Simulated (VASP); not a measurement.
Method: PBEsol GGA, VASP's PBE PAW potentials (set 64) (plane waves; VASP 6.6.1).

Input for VASP

INCAR:
```
# general
SYSTEM   =  FeSi
PREC     =  Accurate
ENCUT    =  400   # plane-wave cut-off (eV)
LREAL    =  .False.
LASPH    =  .True.   # aspherical one-centre terms
ICHARG   =  11   # fixed density

# electronic loop
EDIFF    =  1E-7   # SCF stop (eV)
NELM     =  100   # most electronic steps
ALGO     =  Normal   # blocked Davidson
LMAXMIX  =  4   # l cut-off of mixed one-centre charges

# smearing
ISMEAR   =  0
SIGMA    =  0.05   # width (eV)

# functional
GGA      =  PS

# spin
ISPIN    =  2
MAGMOM   =  1.1 -0.1

# output
LWAVE    =  .False.
LCHARG   =  .False.
LORBIT   =  11
```

### KPOINTS
```
k-points along high-symmetry lines
15
Line-mode
Reciprocal
  0.000000   0.000000   0.000000 ! GAMMA
 -0.500000  -0.500000   0.000000 ! X

 -0.500000  -0.500000   0.000000 ! X
 -0.375000  -0.375000   0.250000 ! U

 -0.375000  -0.000000   0.375000 ! K
  0.000000   0.000000   0.000000 ! GAMMA

  0.000000   0.000000   0.000000 ! GAMMA
  0.000000   0.000000   0.500000 ! L

  0.000000   0.000000   0.500000 ! L
 -0.500000  -0.250000   0.250000 ! W

 -0.500000  -0.250000   0.250000 ! W
 -0.500000  -0.500000   0.000000 ! X
```

**POSCAR**
```
FeSi
1
   -0.0000000000     2.5496733032     2.5496733032
    2.5496733032     0.0000000000     2.5496733032
    2.5496733032     2.5496733032     0.0000000000
Fe Si
1 1
Direct
  0.0000000000   0.0000000000   0.0000000000
  0.2500000000   0.2500000000   0.2500000000
```

POTCAR, in this order: Fe Si (PBE.64 set). Program: vasp_std. Read from the step before: CHGCAR.

The run wrote:

File OSZICAR:
```
       N       E                     dE             d eps       ncg     rms          rms(c)
DAV:   1     0.388338887202E+02    0.38834E+02   -0.45832E+03  4016   0.847E+02
DAV:   2    -0.113314766072E+02   -0.50165E+02   -0.46734E+02  4011   0.176E+02
DAV:   3    -0.130193292892E+02   -0.16879E+01   -0.16573E+01  4586   0.390E+01
DAV:   4    -0.130477629095E+02   -0.28434E-01   -0.28406E-01  4724   0.500E+00
DAV:   5    -0.130484114052E+02   -0.64850E-03   -0.64845E-03  4567   0.775E-01
DAV:   6    -0.130484330594E+02   -0.21654E-04   -0.21654E-04  4784   0.130E-01
DAV:   7    -0.130484338041E+02   -0.74469E-06   -0.74471E-06  4686   0.237E-02
DAV:   8    -0.130484338348E+02   -0.30642E-07   -0.30059E-07  4433   0.439E-03
   1 F= -.13048434E+02 E0= -.13046561E+02  d E =-.374641E-02  mag=     0.9402
```

OUTCAR:
```



 magnetization (x)

# of ion       s       p       d       tot
------------------------------------------
    1        0.062  -0.019   1.217   1.261
    2       -0.010  -0.066   0.000  -0.076
--------------------------------------------------
tot          0.053  -0.085   1.217   1.185
```
(Selected blocks of OUTCAR.)

File OUTCAR:
```
 val. band max:        4.5112413846   @ k =  -0.1607   0.0000   0.1607

 cond. band min:       4.5194675424   @ k =  -0.1071  -0.0536   0.4464



 spin component 1

 k-point     1 :       0.0000    0.0000    0.0000
  band No.  band energies     occupation
      1      -5.1802      1.00000
      2       2.1382      1.00000
      3       2.1382      1.00000
      4       2.1382      1.00000
      5       3.3262      1.00000
      6       3.3262      1.00000
      7      11.2909      0.00000
      8      11.2909      0.00000
      9      11.2909      0.00000
     10      12.4376      0.00000
     11      12.4376      0.00000

 k-point     2 :      -0.0357   -0.0357    0.0000
  band No.  band energies     occupation
      1      -5.1536      1.00000
      2       2.1236      1.00000
      3       2.1452      1.00000
      4       2.1452      1.00000
      5       3.3159      1.00000
      6       3.3310      1.00000
      7      11.0085      0.00000
      8      11.0085      0.00000
      9      11.1714      0.00000
     10      12.3633      0.00000
     11      12.7316      0.00000

 k-point     3 :      -0.0714   -0.0714    0.0000
  band No.  band energies     occupation
      1      -5.0741      1.00000
      2       2.0804      1.00000
      3       2.1665      1.00000
      4       2.1665      1.00000
      5       3.2858      1.00000
      6       3.3452      1.00000
      7      10.4824      0.00000
      8      10.4824      0.00000
      9      10.8718      0.00000
     10      12.1618      0.00000
     11      13.2933      0.00000

 k-point     4 :      -0.1071   -0.1071    0.0000
  band No.  band energies     occupation
      1      -4.9426      1.00000
      2       2.0100      1.00000
      3       2.2019      1.00000
      4       2.2019      1.00000
      5       3.2372      1.00000
      6       3.3681      1.00000
      7       9.9163      0.00000
      8       9.9163      0.00000
...
```

The density is held fixed in this step, so its total energy and stress have no physical meaning. The moments and the Fermi level come from the k-points of the path alone, not from a mesh over the whole zone, so they aren't the crystal's own. Bands cross the Fermi level, so this is a metal: the printed band edges are only the levels nearest to it, not the edges of a gap.

The structure was generated: FeSi was put into the zinc blende type (F-43m), which need not be its known phase. It was relaxed first, which changed the volume by -25 %.
